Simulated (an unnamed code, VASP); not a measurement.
# Co in two plane-wave programs

Wanted: the spread between two codes on one cell, functional and k mesh.

Calculated with the unnamed code; plane waves, with VASP 6.6.1 beside it; single point at PBEsol.

### Step 1. Set-up

Symmetry: P6_3/mmc, No. 194, hexagonal system. The conventional cell has a = 2.453 Å, b = 2.453 Å, c = 3.956 Å, α = 90.00°, β = 90.00°, γ = 120.00°. Co has 12 Co at 2.43 to 2.45 Å nearest.

### Step 2. VASP: single point, PBEsol

With cell and atoms fixed, the geometry can't cause a difference; cores, projectors, grids and the points listed under the comparison can.

Lines of VASP's logs that name or quote its potential files are left out.

Contents of INCAR:

```
SYSTEM = Co
PREC = Normal
ENCUT = 300
EDIFF = 1E-05
NELM = 120
ISMEAR = 1
SIGMA = 0.2
LREAL = Auto
ALGO = Fast
GGA = PS
ISPIN = 2
MAGMOM = 2 2 2 2 2 2 2 2 2 2 2 2 2 2 2 2 2 2 2 2 2 2 2 2 2 2 2 2 2 2 2 2 2 2 2 2
NBANDS = 238
LASPH = .TRUE.
LMAXMIX = 4
LORBIT = 11
LWAVE = .FALSE.
LCHARG = .FALSE.
KPAR = 4
NCORE = 2
```

Contents of POSCAR:

```
Co
1.0
    7.3594550337      0.0000000000      0.0000000000
   -3.6797275170      6.3734750172      0.0000000000
    0.0000000000      0.0000000000      7.9121717524
Co
36
Direct
    0.0000000000      0.0000000000      0.0000000000
    0.0000000000      0.0000000000      0.5000000000
    0.0000000000      0.3333333333      0.0000000000
    0.0000000000      0.3333333333      0.5000000000
    0.0000000000      0.6666666667      0.0000000000
    0.0000000000      0.6666666667      0.5000000000
    0.3333333333      0.0000000000      0.0000000000
    0.3333333333      0.0000000000      0.5000000000
    0.3333333333      0.3333333333      0.0000000000
    0.3333333333      0.3333333333      0.5000000000
    0.3333333333      0.6666666667      0.0000000000
    0.3333333333      0.6666666667      0.5000000000
    0.6666666667      0.0000000000      0.0000000000
    0.6666666667      0.0000000000      0.5000000000
    0.6666666667      0.3333333333      0.0000000000
    0.6666666667      0.3333333333      0.5000000000
    0.6666666667      0.6666666667      0.0000000000
    0.6666666667      0.6666666667      0.5000000000
    0.1111111111      0.2222222222      0.2500000000
    0.1111111111      0.2222222222      0.7500000000
    0.1111111111      0.5555555556      0.2500000000
    0.1111111111      0.5555555556      0.7500000000
    0.1111111111      0.8888888889      0.2500000000
    0.1111111111      0.8888888889      0.7500000000
    0.4444444444      0.2222222222      0.2500000000
    0.4444444444      0.2222222222      0.7500000000
    0.4444444444      0.5555555556      0.2500000000
    0.4444444444      0.5555555556      0.7500000000
    0.4444444444      0.8888888889      0.2500000000
    0.4444444444      0.8888888889      0.7500000000
    0.7777777778      0.2222222222      0.2500000000
    0.7777777778      0.2222222222      0.7500000000
    0.7777777778      0.5555555556      0.2500000000
    0.7777777778      0.5555555556      0.7500000000
    0.7777777778      0.8888888889      0.2500000000
    0.7777777778      0.8888888889      0.7500000000
```

Contents of KPOINTS:

```
Automatic mesh
0
Gamma
5 5 4
0 0 0
```

Potentials, in the order of the species: Co (PBE family, release 64).

Launch:

```bash
> mpirun -np 8 vasp_std
```

Numbers of over 12 decimals in the logs are rounded to 6 here.

Output:

```text
[banner, memory and clock lines left out]
running    8 mpi-ranks, on    1 nodes
[...]
|                                                                             |
|               ----> ADVICE to this user running VASP <----                  |
|                                                                             |
|     You enforced a specific xc type in the INCAR file but a different       |
|     [... a line on the potential file left out ...]
|     I HOPE YOU KNOW WHAT YOU ARE DOING!                                     |
|                                                                             |

 LDA part: xc-table for (Slater+PW92), standard interpolation
 POSCAR, INCAR and KPOINTS ok, starting setup
[...]
entering main loop
       N       E                     dE             d eps       ncg     rms          rms(c)
DAV:   1     0.212919479075E+04    0.21292E+04   -0.87742E+04 14280   0.123E+03
DAV:   2    -0.685487506919E+02   -0.21977E+04   -0.20284E+04 14280   0.310E+02
DAV:   3    -0.312487206491E+03   -0.24394E+03   -0.19497E+03 14286   0.130E+02
DAV:   4    -0.322222817615E+03   -0.97356E+01   -0.95970E+01 15274   0.316E+01
[...]
RMM:  13    -0.278924494658E+03   -0.61947E-05   -0.84865E-04 16793   0.786E-02    0.108E-01
RMM:  14    -0.278924508381E+03   -0.13723E-04   -0.24622E-04 16392   0.449E-02    0.142E-02
RMM:  15    -0.278924517299E+03   -0.89178E-05   -0.92585E-05 13314   0.153E-02
   1 F= -.27892452E+03 E0= -.27893454E+03  d E =0.300731E-01  mag=    56.9744
```

From OUTCAR (step 2):

```text
  Total        1.0461727      1.0461727      0.9659576     -0.0000000      0.0000000      0.0000000
  in kB        4.5164409      4.5164409      4.1701434     -0.0000000      0.0000000      0.0000000
  external PRESSURE =       4.4010084 kB  Pullay stress =       0.0000000 kB

 POSITION                                       TOTAL-FORCE (eV/Angst)
 -----------------------------------------------------------------------------------
      0.00000      0.00000      0.00000        -0.000000      0.000000     -0.000000
      0.00000      0.00000      3.95609        -0.000000      0.000000      0.000000
     -1.22658      2.12449      0.00000        -0.000000      0.000000      0.000000
     -1.22658      2.12449      3.95609        -0.000000      0.000000     -0.000000
     -2.45315      4.24898      0.00000        -0.000000      0.000000      0.000000
     -2.45315      4.24898      3.95609        -0.000000      0.000000      0.000000
      2.45315      0.00000      0.00000        -0.000000     -0.000000      0.000000
      2.45315      0.00000      3.95609        -0.000000     -0.000000      0.000000
      1.22658      2.12449      0.00000        -0.000000      0.000000     -0.000000
      1.22658      2.12449      3.95609        -0.000000      0.000000     -0.000000
     -0.00000      4.24898      0.00000        -0.000000     -0.000000      0.000000
     -0.00000      4.24898      3.95609        -0.000000     -0.000000     -0.000000
      4.90630      0.00000      0.00000        -0.000000     -0.000000      0.000000
      4.90630      0.00000      3.95609        -0.000000     -0.000000      0.000000
[...]
-----------------------------------------------------------------------------------
    total drift:                               -0.000000      0.000000     -0.000000

  FREE ENERGIE OF THE ION-ELECTRON SYSTEM (eV)
  ---------------------------------------------------
  free  energy   TOTEN  =      -278.9245172992 eV

  energy  without entropy=     -278.9545903736  energy(sigma->0) =     -278.93454166

 magnetization (x)
# of ion       s       p       d       tot
------------------------------------------
    1       -0.015  -0.051   1.654   1.589
    2       -0.015  -0.051   1.654   1.589
    3       -0.015  -0.051   1.654   1.589
    4       -0.015  -0.051   1.654   1.589
    5       -0.015  -0.051   1.654   1.589
    6       -0.015  -0.051   1.654   1.589
    7       -0.015  -0.051   1.654   1.589
    8       -0.015  -0.051   1.654   1.589
    9       -0.015  -0.051   1.654   1.589
   10       -0.015  -0.051   1.654   1.589
   11       -0.015  -0.051   1.654   1.589
   12       -0.015  -0.051   1.654   1.589
   13       -0.015  -0.051   1.654   1.589
[...]
--------------------------------------------------
tot         -0.531  -1.829  59.556  57.195

[... 1 further part left out ...]
```

The magnetic state follows from one typed start and may not be the lowest. The PAW data sets were made with PBE, which is usual practice but a small mismatch for other functionals.

(Part 1 of 2 ends here.)

[Lines on the potential files, build, host, timing and source positions are cut from VASP's logs without a mark.]

[Logs are printed without paths, hosts, clocks, repeated set-up lines and the standing remarks that a program may print on its own settings, such as how far it seeks lower states.]

[Hosts, paths, dates, database ids (printed as entryN), source tags and the programs' standing remarks are cut or masked in the printed files.]
